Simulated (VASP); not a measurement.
These are PBE GGA with D4 dispersion, VASP's PBE PAW potentials (set 64) (plane waves; VASP) values and carry that method's errors.

The input files of a VASP run:

### POSCAR
```
MnAs
1.0
  1.7647414606  -3.0566214269   0.0000000000
  1.7647414606   3.0566214269   0.0000000000
  0.0000000000   0.0000000000   5.3256301629
Mn As
2 2
direct
  1.0000000000   0.0000000000   0.5000000000
  1.0000000000   0.0000000000   0.0000000000
  0.3333330000   0.6666670000   0.2500000000
  0.6666670000   0.3333330000   0.7500000000
```

**KPOINTS**
```
Automatic
0
Gamma
10 10 6
```

### INCAR
```
SYSTEM  =  MnAs
PREC  =  Accurate; ENCUT  =  520; LREAL  =  .False.
LASPH  =  .True.
EDIFF  =  1E-7; NELM  =  100; ALGO  =  Normal
LMAXMIX  =  4
ISMEAR  =  1; SIGMA  =  0.1
GGA  =  PE; IVDW  =  13
MAGMOM  =  2*2.8 2*-0.1
ISPIN  =  2
IBRION  =  2; NSW  =  30; ISIF  =  4
EDIFFG  =  -0.01
LWAVE  =  .False.; LCHARG  =  .False.; LORBIT  =  10
```

POTCAR, in this order: Mn_pv As (PBE.64 set). Program: vasp_std.

Output of the run:

File OSZICAR:
```
       N       E                     dE             d eps       ncg     rms          rms(c)
DAV:   1     0.355005705441E+03    0.35501E+03   -0.19822E+04  5816   0.160E+03
DAV:   2    -0.978316840943E+01   -0.36479E+03   -0.35252E+03  5629   0.447E+02
DAV:   3    -0.301633611345E+02   -0.20380E+02   -0.19750E+02  6734   0.112E+02
DAV:   4    -0.305898248788E+02   -0.42646E+00   -0.42501E+00  5973   0.156E+01
DAV:   5    -0.305953299573E+02   -0.55051E-02   -0.55032E-02  6510   0.203E+00    0.196E+01
DAV:   6    -0.311253267655E+02   -0.53000E+00   -0.36844E+01  5904   0.640E+01    0.183E+01
DAV:   7    -0.280895159597E+02    0.30358E+01   -0.14695E+01  5730   0.434E+01    0.549E+00
DAV:   8    -0.281073569843E+02   -0.17841E-01   -0.83341E-01  5759   0.512E+00    0.283E+00
DAV:   9    -0.280910296136E+02    0.16327E-01   -0.10301E-01  5967   0.311E+00    0.821E-01
DAV:  10    -0.280928554161E+02   -0.18258E-02   -0.10318E-02  5838   0.685E-01    0.352E-01
DAV:  11    -0.280928550010E+02    0.41512E-06   -0.14396E-03  6259   0.334E-01    0.111E-01
DAV:  12    -0.280928561333E+02   -0.11323E-05   -0.21266E-04  6569   0.135E-01    0.320E-02
DAV:  13    -0.280928539513E+02    0.21820E-05   -0.28871E-05  5707   0.363E-02    0.148E-02
DAV:  14    -0.280928546663E+02   -0.71501E-06   -0.34269E-06  6264   0.143E-02    0.673E-03
DAV:  15    -0.280928539507E+02    0.71560E-06   -0.62461E-07  5839   0.619E-03    0.219E-03
DAV:  16    -0.280928533023E+02    0.64844E-06   -0.18890E-07  4198   0.292E-03    0.104E-03
DAV:  17    -0.280928532567E+02    0.45547E-07   -0.22359E-08  2858   0.126E-03
   1 F= -.29951413E+02 E0= -.29951821E+02  d E =-.299514E+02  mag=     4.7784
       N       E                     dE             d eps       ncg     rms          rms(c)
DAV:   1    -0.280934114611E+02   -0.55816E-03   -0.14723E-02  5692   0.953E-01    0.170E-01
DAV:   2    -0.280930341395E+02    0.37732E-03   -0.71426E-04  6282   0.284E-01    0.918E-02
DAV:   3    -0.280929787256E+02    0.55414E-04   -0.33519E-04  6016   0.206E-01    0.683E-02
DAV:   4    -0.280929405797E+02    0.38146E-04   -0.11048E-04  6043   0.112E-01    0.171E-02
DAV:   5    -0.280929401995E+02    0.38012E-06   -0.64761E-06  5727   0.195E-02    0.788E-03
DAV:   6    -0.280929411455E+02   -0.94596E-06   -0.64272E-07  6238   0.795E-03    0.346E-03
DAV:   7    -0.280929419919E+02   -0.84643E-06   -0.15224E-07  4036   0.380E-03    0.171E-03
DAV:   8    -0.280929420609E+02   -0.68994E-07   -0.22574E-08  2826   0.171E-03
   2 F= -.29951523E+02 E0= -.29951928E+02  d E =-.110134E-03  mag=     4.7789
       N       E                     dE             d eps       ncg     rms          rms(c)
DAV:   1    -0.280936482149E+02   -0.70622E-03   -0.21417E-02  5694   0.115E+00    0.206E-01
DAV:   2    -0.280931022018E+02    0.54601E-03   -0.10394E-03  6282   0.343E-01    0.111E-01
DAV:   3    -0.280930191096E+02    0.83092E-04   -0.49043E-04  6013   0.250E-01    0.826E-02
DAV:   4    -0.280929630242E+02    0.56085E-04   -0.16117E-04  6052   0.135E-01    0.207E-02
DAV:   5    -0.280929625623E+02    0.46184E-06   -0.94781E-06  5723   0.236E-02    0.959E-03
DAV:   6    -0.280929636100E+02   -0.10477E-05   -0.94090E-07  6501   0.964E-03    0.421E-03
DAV:   7    -0.280929646494E+02   -0.10394E-05   -0.23306E-07  4662   0.462E-03    0.209E-03
DAV:   8    -0.280929647317E+02   -0.82308E-07   -0.26701E-08  2825   0.193E-03
   3 F= -.29951572E+02 E0= -.29951969E+02  d E =-.159690E-03  mag=     4.7794
```

**OUTCAR**
```
------------------------ aborting loop because EDIFF is reached ----------------------------------------
  Edisp (eV):   -1.85861
  FORCE on cell =-STRESS in cart. coord.  units (eV):
  Direction    XX          YY          ZZ          XY          YZ          ZX
  --------------------------------------------------------------------------------------
  Total       2.09758     2.09758     2.09701     0.00000     0.00000     0.00000
  in kB      58.49330    58.49328    58.47734     0.00000     0.00000     0.00000
  external pressure =       58.49 kB  Pullay stress =        0.00 kB
  volume of cell :       57.45
      direct lattice vectors                 reciprocal lattice vectors
     1.766826447 -3.060232679 -0.000000000     0.282993273 -0.163386269 -0.000000000
     1.766826447  3.060232679  0.000000000     0.282993273  0.163386269  0.000000000
     0.000000000 -0.000000000  5.313068386    -0.000000000 -0.000000000  0.188215157
 POSITION                                       TOTAL-FORCE (eV/Angst)
 -----------------------------------------------------------------------------------
      0.00000     -0.00000      2.65653        -0.000000     -0.000000      0.000000
      0.00000      0.00000      0.00000        -0.000000      0.000000      0.000000
      1.76683      1.02008      1.32827         0.000000     -0.000000     -0.000000
      1.76683     -1.02008      3.98480        -0.000000     -0.000000     -0.000000
 -----------------------------------------------------------------------------------
    total drift:                                0.000000      0.000000      0.000000
  FREE ENERGIE OF THE ION-ELECTRON SYSTEM (eV)
  ---------------------------------------------------
  free  energy   TOTEN  =       -29.9515724977 eV

  energy  without entropy=      -29.9527620509  energy(sigma->0) =      -29.95196902

 total charge

# of ion       s       p       d       tot
------------------------------------------
    1        0.317   6.318   5.221  11.856
    2        0.317   6.318   5.221  11.856
    3        1.209   1.586   0.085   2.879
    4        1.209   1.586   0.085   2.879
--------------------------------------------------
tot          3.051  15.808  10.612  29.471

 magnetization (x)

# of ion       s       p       d       tot
------------------------------------------
    1        0.027   0.025   2.388   2.440
    2        0.027   0.025   2.388   2.440
    3       -0.004  -0.092   0.006  -0.090
    4       -0.004  -0.092   0.006  -0.090
--------------------------------------------------
tot          0.046  -0.135   4.789   4.701

 reached required accuracy - stopping structural energy minimisation
```
(Selected blocks of OUTCAR.)

File CONTCAR:
```
MnAs
   1.00000000000000
     1.7668264473559816   -3.0602326790140619   -0.0000000000000000
     1.7668264473559816    3.0602326790140619    0.0000000000000000
     0.0000000000000000   -0.0000000000000000    5.3130683864488182
  Mn              As
     2     2
Direct
     0.0000000000000000    0.0000000000000000    0.5000000000000000
     0.0000000000000000    0.0000000000000000    0.0000000000000000
     0.3333330000000032    0.6666669999999968    0.2500000000000000
     0.6666669999999968    0.3333330000000032    0.7500000000000000
```

The compound is MnAs in the NiAs type structure. This cell is one point of a volume scan, at 0.94 of the reference volume. Symmetry was kept, so distortions that lower it aren't found.
